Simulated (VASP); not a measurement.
Calculation: PBE GGA, VASP's PBE PAW potentials (set 64) (plane waves; VASP).

VASP ran on this input.

KPOINTS:
```
Regular mesh
0
G
  14 14 2
0 0 0
```

**INCAR**
```
# general
SYSTEM  = Pt, (111) planes slid
PREC    = Normal
ENCUT   = 400
LREAL   = Auto
LASPH   = .TRUE.
SYMPREC = 1E-4

# electronic loop
EDIFF   = 1E-5
NELM    = 100
NELMIN  = 4
ALGO    = Normal
LMAXMIX = 6

# smearing
ISMEAR  = 1
SIGMA   = 0.1

# functional
GGA     = PE

# ions
IBRION  = 2
NSW     = 0
ISIF    = 2
EDIFFG  = -0.03

# output
LWAVE   = .TRUE.
LCHARG  = .FALSE.
```

**POSCAR**
```
Pt, (111) planes slid
1
    2.7718590000     0.0000000000     0.0000000000
   -1.3859290000     2.4005000000     0.0000000000
   -1.0394470000    -0.6001250000    20.3689170000
Pt
9
Direct
  0.0000500000   0.0000250000   0.0001000000
  0.7222720000   0.3611360000   0.1112110000
  0.4444940000   0.7222470000   0.2223220000
  0.1667170000   0.0833580000   0.3334330000
  0.8889390000   0.4444690000   0.4445440000
  0.6111610000   0.8055810000   0.5556560000
  0.3333830000   0.1666920000   0.6667670000
  1.0556060000   0.5278030000   0.7778780000
  0.7778280000   0.8889140000   0.8889890000
```

POTCAR, in this order: Pt (PBE.64 set). Program: vasp_std.

Output

OSZICAR:
```
       N       E                     dE             d eps       ncg     rms          rms(c)
DAV:   1     0.509622456395E+03    0.50962E+03   -0.39410E+04 12496   0.130E+03
DAV:   2    -0.370707764054E+02   -0.54669E+03   -0.52034E+03 13676   0.314E+02
DAV:   3    -0.569604821162E+02   -0.19890E+02   -0.18881E+02 13818   0.561E+01
DAV:   4    -0.573157577115E+02   -0.35528E+00   -0.35317E+00 13452   0.722E+00
DAV:   5    -0.573229210149E+02   -0.71633E-02   -0.71602E-02 13690   0.937E-01    0.396E+01
DAV:   6    -0.546973947442E+02    0.26255E+01   -0.77327E+00 13262   0.138E+01    0.229E+01
DAV:   7    -0.130695447693E+03   -0.75998E+02   -0.19929E+02 20050   0.124E+02    0.859E+01
DAV:   8    -0.661553974435E+02    0.64540E+02   -0.14570E+02 16968   0.415E+01    0.311E+01
DAV:   9    -0.593415369452E+02    0.68139E+01   -0.37531E+01 13492   0.280E+01    0.210E+01
DAV:  10    -0.544092010708E+02    0.49323E+01   -0.15429E+01 13928   0.276E+01    0.101E+01
DAV:  11    -0.542078802178E+02    0.20132E+00   -0.44187E+00 13602   0.999E+00    0.498E+00
DAV:  12    -0.540312283073E+02    0.17665E+00   -0.66817E-01 13574   0.534E+00    0.414E+00
DAV:  13    -0.539867030624E+02    0.44525E-01   -0.86985E-02 13590   0.151E+00    0.247E+00
DAV:  14    -0.539821818538E+02    0.45212E-02   -0.13878E-02 13630   0.626E-01    0.222E+00
DAV:  15    -0.539894829313E+02   -0.73011E-02   -0.72789E-02 13232   0.157E+00    0.198E+00
DAV:  16    -0.539770382557E+02    0.12445E-01   -0.27985E-02 13232   0.963E-01    0.137E+00
DAV:  17    -0.539705636918E+02    0.64746E-02   -0.10664E-02 13880   0.493E-01    0.705E-01
DAV:  18    -0.539690595437E+02    0.15041E-02   -0.39439E-03 13388   0.380E-01    0.378E-01
DAV:  19    -0.539683692924E+02    0.69025E-03   -0.19474E-03 13652   0.219E-01    0.964E-02
DAV:  20    -0.539683820816E+02   -0.12789E-04   -0.11934E-04 12968   0.604E-02    0.119E-01
DAV:  21    -0.539683389921E+02    0.43089E-04   -0.18272E-04  8208   0.676E-02    0.314E-02
DAV:  22    -0.539683430457E+02   -0.40536E-05   -0.27998E-05  7380   0.249E-02
   1 F= -.53968343E+02 E0= -.53967766E+02  d E =-.173113E-02
```

File OUTCAR:
```
------------------------ aborting loop because EDIFF is reached ----------------------------------------
  FORCE on cell =-STRESS in cart. coord.  units (eV):
  Direction    XX          YY          ZZ          XY          YZ          ZX
  --------------------------------------------------------------------------------------
  Total        7.6339328      7.4923226     19.7225106      0.1226378      0.9438534      1.6348066
  in kB       90.2439571     88.5699231    233.1481625      1.4497537     11.1576914     19.3257423
  external PRESSURE =     137.3206809 kB  Pullay stress =       0.0000000 kB
  volume of cell :      135.53
      direct lattice vectors                 reciprocal lattice vectors
     2.771859000  0.000000000  0.000000000     0.360768712  0.208289864  0.024547201
    -1.385929000  2.400500000  0.000000000     0.000000000  0.416579879  0.012273603
    -1.039447000 -0.600125000 20.368917000     0.000000000  0.000000000  0.049094412
 POSITION                                       TOTAL-FORCE (eV/Angst)
 -----------------------------------------------------------------------------------
      0.00000      0.00000      0.00204         0.531530      0.306879      4.472639
      1.38593      0.80017      2.26525         0.030986      0.017890      0.114943
     -0.00000      1.60033      4.52846         0.005783      0.003339     -0.000115
      0.00000     -0.00000      6.79167         0.016202      0.009354      0.021188
      1.38593      0.80017      9.05488         0.000000     -0.000000      0.000000
     -0.00000      1.60033     11.31811        -0.016202     -0.009354     -0.021188
     -0.00000      0.00000     13.58132        -0.005783     -0.003339      0.000115
     -1.38593      0.80017     15.84453        -0.030986     -0.017890     -0.114943
      0.00000      1.60033     18.10774        -0.531530     -0.306879     -4.472639
 -----------------------------------------------------------------------------------
    total drift:                                0.000314      0.000181      0.002022
  FREE ENERGIE OF THE ION-ELECTRON SYSTEM (eV)
  ---------------------------------------------------
  free  energy   TOTEN  =       -53.9683430457 eV

  energy  without entropy=      -53.9666119138  energy(sigma->0) =      -53.96776600
```
(Selected blocks of OUTCAR.)

The cell is a supercell, built from Pt (fcc). VASP warned that the highest band is occupied, so more bands are needed.
